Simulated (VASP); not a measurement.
# GaBHSe (P1) in VASP: single point with PBE

Aim: the single point of GaBHSe with PBE.

Everything below comes from runs of VASP 6.6.1. Logs are shortened: lines on timing, memory, paths and dates and some standing lists are left out, and cuts for length are marked.

**1. The structure**

The typed cell holds 4 atoms: a = 3.917 Å, b = 4.002 Å, c = 4.591 Å, α = 89.57°, β = 89.94°, γ = 60.32°.

The cell was built by a generator and needn't be a form met in nature.

**2. Single point, PBE**

INCAR reads:

```
SYSTEM = GaBHSe
ALGO = Normal ; EDIFF = 1E-6
ENCUT = 520 ; GGA = PE
ISIF = 2 ; ISMEAR = -1
LASPH = .TRUE. ; LCHARG = .FALSE.
LREAL = .FALSE. ; LWAVE = .FALSE.
NBANDS = 20 ; NELM = 100
PREC = Accurate ; SIGMA = 0.1
```

KPOINTS reads:

```
Automatic mesh
0
Gamma
  5 5 4
  0.5 0 0
```

POSCAR reads:

```
GaBHSe
1.0
    1.9468650000      3.3984960000      0.0020160000
   -2.0324140000      3.4478880000      0.0149780000
   -0.0149880000      0.0113450000      4.5909310000
Ga H Se B
1 1 1 1
Direct
    0.6421300000      0.7170430000      0.5996450000
    0.6530780000      0.6911190000      0.9037880000
    0.3168290000      0.3951390000      0.4448500000
    0.9439260000      0.9991750000      0.9743240000
```

Potentials or basis: VASP PAW PBE potentials, release 64 (Ga_d, H, Se, B).

Started as:

```console
> cat potpaw_PBE.64/Ga_d/POTCAR potpaw_PBE.64/H/POTCAR potpaw_PBE.64/Se/POTCAR potpaw_PBE.64/B/POTCAR > POTCAR
> mpirun -np 1 vasp_std > vasp.out
```

OUTCAR:

```text
SYSTEM = GaBHSe
   EDIFF = 1E-6
   ENCUT = 520
   GGA = PE
   ISIF = 2
   ISMEAR = -1
   LASPH = .TRUE.
   LREAL = .FALSE.
   NELM = 100
   PREC = Accurate

 ion  position               nearest neighbor table
   1  0.642  0.717  0.600-   2 1.40   3 2.33   3 2.41   3 2.46
   2  0.653  0.691  0.904-   1 1.40
   3  0.317  0.395  0.445-   1 2.33   1 2.41   1 2.46
   4  0.944  0.999  0.974-

  LATTYP: Found a triclinic cell.
 ALAT       =     4.0023571390
 B/A-ratio  =     0.9785831305
 C/A-ratio  =     1.1470664220
 COS(alpha) =     0.0010361751
 COS(beta)  =     0.0075288891
 COS(gamma) =     0.4950837371

  Lattice vectors:

 A1 = (   2.0324140000,  -3.4478880000,  -0.0149780000)
 A2 = (  -1.9468650000,  -3.3984960000,  -0.0020160000)
 A3 = (   0.0149880000,  -0.0113450000,  -4.5909310000)

Analysis of symmetry for initial positions (statically):
=====================================================================
 Subroutine PRICEL returns:
 Original cell was already a primitive cell.

 Routine SETGRP: Setting up the symmetry group for a
 triclinic supercell.

 Subroutine GETGRP returns: Found  1 space group operations
 (whereof  1 operations were pure point group operations)
 out of a pool of  2 trial point group operations.

The static configuration has the point symmetry C_1 .

Analysis of symmetry for dynamics (positions and initial velocities):
=====================================================================
 Subroutine PRICEL returns:
 Original cell was already a primitive cell.

 Routine SETGRP: Setting up the symmetry group for a
 triclinic supercell.

 Subroutine GETGRP returns: Found  1 space group operations
 (whereof  1 operations were pure point group operations)
 out of a pool of  2 trial point group operations.

The dynamic configuration has the point symmetry C_1 .

 Subroutine INISYM returns: Found  1 space group operations
 (whereof  1 operations are pure point group operations),
 and found     1 'primitive' translations

----------------------------------------------------------------------------------------

                                     Primitive cell

  volume of cell :      62.5262

  direct lattice vectors                    reciprocal lattice vectors
     1.946865000  3.398496000  0.002016000     0.253155518  0.149224674  0.000457716
    -2.032414000  3.447888000  0.014978000    -0.249531305  0.142947386 -0.001167892
    -0.014988000  0.011345000  4.590931000     0.000702933 -0.000531897  0.217824352

  length of vectors
     3.916639178  4.002357139  4.590969483     0.293863794  0.287578148  0.217826136

  position of ions in fractional coordinates (direct lattice)
     0.642130000  0.717043000  0.599645000
     0.653078000  0.691119000  0.903788000
     0.316829000  0.395139000  0.444850000
     0.943926000  0.999175000  0.974324000

  ion indices of the primitive-cell ions
   primitive index   ion index
                 1           1
                 2           2
                 3           3
                 4           4

----------------------------------------------------------------------------------------

 KPOINTS: Automatic mesh

Automatic generation of k-mesh.
 Grid dimensions read from file:
 generate k-points for:    5    5    4

 Generating k-lattice:

  Cartesian coordinates                     Fractional coordinates (reciprocal lattice)
     0.050631104  0.029844935  0.000091543     0.200000000  0.000000000  0.000000000
    -0.049906261  0.028589477 -0.000233578     0.000000000  0.200000000  0.000000000
     0.000175733 -0.000132974  0.054456088     0.000000000 -0.000000000  0.250000000

  Length of vectors
     0.058772759  0.057515630  0.054456534

  Shift w.r.t. Gamma in fractional coordinates (k-lattice)
     0.500000000  0.000000000  0.000000000

 Subroutine IBZKPT returns following result:
 ===========================================

 Found     51 irreducible k-points:

 Following reciprocal coordinates:
            Coordinates               Weight
  0.100000 -0.000000  0.000000      2.000000
  0.300000 -0.000000 -0.000000      2.000000
  0.500000  0.000000  0.000000      1.000000
  0.100000  0.200000  0.000000      2.000000
  0.300000  0.200000  0.000000      2.000000
  0.500000  0.200000  0.000000      2.000000
[... 16 lines left out ...]
 -0.100000  0.200000  0.250000      2.000000
  0.100000  0.400000  0.250000      2.000000
 [... further k-points ...]
   k-points           NKPTS =     51   k-points in BZ     NKDIM =     51   number of bands    NBANDS=     20
   number of dos      NEDOS =    301   number of ions     NIONS =      4
   total plane-waves  NPLWV =  32400
   dimension x,y,z NGX =    30 NGY =   30 NGZ =   36
   dimension x,y,z NGXF=    60 NGYF=   60 NGZF=   72
   ions per type =               1   1   1   1
   NGX,Y,Z   is equivalent  to a cutoff of  12.73, 12.46, 13.04 a.u.
   NGXF,Y,Z  is equivalent  to a cutoff of  25.47, 24.92, 26.07 a.u.
 SYSTEM =  GaBHSe
   PREC   = accura    normal or accurate (medium, high low for compatibility)
   ISTART =      0    job   : 0-new  1-cont  2-samecut
   ICHARG =      2    charge: 1-file 2-atom 10-const
   ISPIN  =      1    spin polarized calculation?
   LNONCOLLINEAR =      F non collinear calculations
   LSORBIT =      F    spin-orbit coupling
   LASPH  =      T    aspherical Exc in radial PAW
   ENCUT  =  520.0 eV  38.22 Ry    6.18 a.u.   7.28  7.44  8.54*2*pi/ulx,y,z
   NELM   =    100;   NELMIN=  2; NELMDL= -5     # of ELM steps
   EDIFF  = 0.1E-05   stopping-criterion for ELM
   LREAL  =      F    real-space projection
   EDIFFG = 0.1E-04   stopping-criterion for IOM
   NSW    =      0    number of steps for IOM
   IBRION =     -1    ionic relax: 0-MD 1-quasi-New 2-CG
   NFREE  =      0    steps in history (QN), initial steepest desc. (CG)
   ISIF   =      2    stress and relaxation
   ISYM   =      2    0-nonsym 1-usesym 2-fastsym
   POTIM  = 0.5000    time-step for ionic-motion
   TEBEG  =    0.0;   TEEND  =   0.0 temperature during run
   PSTRESS=    0.0 pullay stress
   NELECT =      23.0000    total number of electrons
   NUPDOWN=      -1.0000    fix difference up-down
   EMIN   =  10.00;   EMAX   =-10.00  energy-range for DOS
   EFERMI =   0.00;   METHOD = LEGACY
   ISMEAR =    -1;   SIGMA  =   0.10  broadening in eV -4-tet -1-fermi 0-gaus
   EFERMI_NEDOS =   21; number of points for ismear=-14 and -15
   IALGO  =     38    algorithm
   IMIX   =      4    mixing-type and parameters
     AMIX     =   0.40;   BMIX     =  1.00
     AMIX_MAG =   1.60;   BMIX_MAG =  1.00
  volume/ion in A,a.u.               =      15.63       105.49
  Fermi-wavevector in a.u.,A,eV,Ry     =   1.172997  2.216643 18.720548  1.375921
  Thomas-Fermi vector in A             =   2.309417
   LORBIT       =      0    0 simple, 1 ext, 2 COOP (PROOUT), +10 PAW based schemes
   GGA     = PE    functional components
[... 5 lines left out ...]
 non-spin polarized calculation
  energy-cutoff  :      520.00
  volume of cell :       62.53
 maximum number of plane-waves:      1700
 NGX is ok and might be reduce to    30
   NGX = 15   NGY = 15   NGZ = 17

 number of electron      22.9999993 magnetization

 Free energy of the ion-electron system (eV)
  ---------------------------------------------------
  ext. energy  EPLUGINS =         0.00000000
  ---------------------------------------------------
  free energy    TOTEN  =       -11.68103167 eV

  energy without entropy =      -11.61373506  energy(sigma->0) =      -11.64738337

 E-fermi :   4.0583     XC(G=0):  -9.7167

 val. band max:        4.0531694455   @ k =  -0.1000   0.4000   0.2500
 cond. band min:       4.0842427925   @ k =   0.5000  -0.2000   0.2500
 fundamental gap:      0.0310733470
 Fermi energy:         4.0583111352

 k-point     1 :       0.1000   -0.0000    0.0000
  band No.  band energies     occupation
      1     -12.1205      2.00000
      2     -11.8629      2.00000
      3     -11.8185      2.00000
      4     -11.7115      2.00000
      5     -11.7053      2.00000
      6     -11.0442      2.00000
[... 12 lines left out ...]
     19      12.3431      0.00000
     20      13.2725      0.00000

 k-point     2 :       0.3000   -0.0000   -0.0000
  band No.  band energies     occupation
      1     -12.1140      2.00000
      2     -11.9411      2.00000
      3     -11.7964      2.00000
      4     -11.7176      2.00000
      5     -11.7094      2.00000
      6     -10.3743      2.00000
[... 12 lines left out ...]
     19      11.8450      0.00000
     20      12.9190      0.00000

 k-point     3 :       0.5000    0.0000    0.0000
  band No.  band energies     occupation
      1     -12.1206      2.00000
      2     -11.9643      2.00000
      3     -11.7826      2.00000
      4     -11.7230      2.00000
      5     -11.7078      2.00000
      6      -9.8239      2.00000
[... 12 lines left out ...]
     19      12.7139      0.00000
     20      14.5817      0.00000

 k-point     4 :       0.1000    0.2000    0.0000
  band No.  band energies     occupation
      1     -12.1137      2.00000
      2     -11.8897      2.00000
      3     -11.8116      2.00000
      4     -11.7167      2.00000
      5     -11.7041      2.00000
      6     -10.8722      2.00000
[... 12 lines left out ...]
     19      11.9031      0.00000
     20      13.3169      0.00000

 k-point     5 :       0.3000    0.2000    0.0000
  band No.  band energies     occupation
      1     -12.1061      2.00000
      2     -11.9375      2.00000
      3     -11.7917      2.00000
      4     -11.7162      2.00000
      5     -11.7094      2.00000
      6     -10.5218      2.00000
[... 12 lines left out ...]
     19      11.8197      0.00000
     20      13.0952      0.00000

 k-point     6 :       0.5000    0.2000    0.0000
  band No.  band energies     occupation
      1     -12.1095      2.00000
      2     -11.9690      2.00000
      3     -11.7835      2.00000
      4     -11.7190      2.00000
      5     -11.7124      2.00000
      6      -9.8511      2.00000
[... 12 lines left out ...]
     19      12.5471      0.00000
     20      13.9175      0.00000

 k-point     7 :      -0.3000    0.2000    0.0000
  band No.  band energies     occupation
      1     -12.1108      2.00000
      2     -11.9617      2.00000
      3     -11.7937      2.00000
      4     -11.7207      2.00000
      5     -11.7109      2.00000
      6      -9.8819      2.00000
[... 12 lines left out ...]
     19      12.5805      0.00000
     20      13.6423      0.00000
[... 277 lines left out ...]
 k-point    20 :       0.3000    0.2000    0.2500
  band No.  band energies     occupation
      1     -12.1078      2.00000
      2     -11.9289      2.00000
      3     -11.7919      2.00000
      4     -11.7176      2.00000
      5     -11.7101      2.00000
      6     -10.4394      2.00000
[... 12 lines left out ...]
     19      12.5367      0.00000
     20      12.8410      0.00000

 k-point    21 :       0.5000    0.2000    0.2500
  band No.  band energies     occupation
      1     -12.1083      2.00000
      2     -11.9615      2.00000
      3     -11.7840      2.00000
      4     -11.7207      2.00000
      5     -11.7132      2.00000
      6      -9.8010      2.00000
[... 12 lines left out ...]
     19      12.8962      0.00000
     20      14.1834      0.00000

 k-point    22 :      -0.3000    0.2000    0.2500
  band No.  band energies     occupation
      1     -12.1097      2.00000
      2     -11.9542      2.00000
      3     -11.7942      2.00000
      4     -11.7220      2.00000
      5     -11.7121      2.00000
      6      -9.8322      2.00000
[... 12 lines left out ...]
     19      13.0239      0.00000
     20      14.1006      0.00000

 k-point    23 :      -0.1000    0.2000    0.2500
  band No.  band energies     occupation
      1     -12.1149      2.00000
      2     -11.9054      2.00000
      3     -11.8151      2.00000
      4     -11.7226      2.00000
      5     -11.7055      2.00000
      6     -10.4721      2.00000
[... 12 lines left out ...]
     19      12.9696      0.00000
     20      13.7221      0.00000

 k-point    24 :       0.1000    0.4000    0.2500
  band No.  band energies     occupation
      1     -12.1106      2.00000
      2     -11.9309      2.00000
      3     -11.7996      2.00000
      4     -11.7282      2.00000
      5     -11.7041      2.00000
      6     -10.1379      2.00000
[... 12 lines left out ...]
     19      12.6391      0.00000
     20      14.1488      0.00000

 [... further k-points ...]

------------------------ aborting loop because EDIFF is reached ----------------------------------------

  FORCE on cell =-STRESS in cart. coord.  units (eV):
  Direction    XX          YY          ZZ          XY          YZ          ZX
  --------------------------------------------------------------------------------------
  -------------------------------------------------------------------------------------
  Total        2.1237702      2.1063978      5.4738489      0.2823144      0.4662855     -0.0592632
  in kB       54.4197144     53.9745623    140.2624860      7.2340531     11.9481494     -1.5185656
  external PRESSURE =      82.8855876 kB  Pullay stress =       0.0000000 kB

 VOLUME and BASIS-vectors are now :
 -----------------------------------------------------------------------------
  energy-cutoff  :      520.00
  volume of cell :       62.53
      direct lattice vectors                 reciprocal lattice vectors
     1.946865000  3.398496000  0.002016000     0.253155518  0.149224674  0.000457716
    -2.032414000  3.447888000  0.014978000    -0.249531305  0.142947386 -0.001167892
    -0.014988000  0.011345000  4.590931000     0.000702933 -0.000531897  0.217824352

 POSITION                                       TOTAL-FORCE (eV/Angst)
 -----------------------------------------------------------------------------------
     -0.21618      4.66136      2.76496        -0.507308      0.894732     -2.149116
     -0.14673      4.61264      4.16090         0.140518      0.210898      4.058326
     -0.19293      2.44418      2.04883         0.361830     -0.718450     -1.970623
     -0.20764      6.66403      4.48992         0.004960     -0.387179      0.061412
 -----------------------------------------------------------------------------------
    total drift:                               -0.000107      0.000407     -0.000499

  FREE ENERGIE OF THE ION-ELECTRON SYSTEM (eV)
  ---------------------------------------------------
  free  energy   TOTEN  =       -11.6810316741 eV

  energy  without entropy=      -11.6137350619  energy(sigma->0) =      -11.64738337
```

Wall time 35 s (1 thread of Intel Xeon Platinum 8559C (Emerald Rapids), shared host); peak memory 0.22 GiB.

Results:

* Free energy: -11.6810 eV
* Pressure: 8.3 GPa
* Largest force: 4.066 eV/Å
* Band gap on the k mesh: none (metal or under the smearing width)

Forces in eV/Å, atoms in the order of the input:
```
Ga  -0.507  0.895 -2.149
H    0.141  0.211  4.058
Se   0.362 -0.718 -1.971
B    0.005 -0.387  0.061
```

Caveat: the k mesh is coarse (spacing up to 0.37 Å⁻¹), so the values aren't converged; forces of over 1 eV/Å show positions far from the minimum, so gaps and moduli don't describe the material at rest.
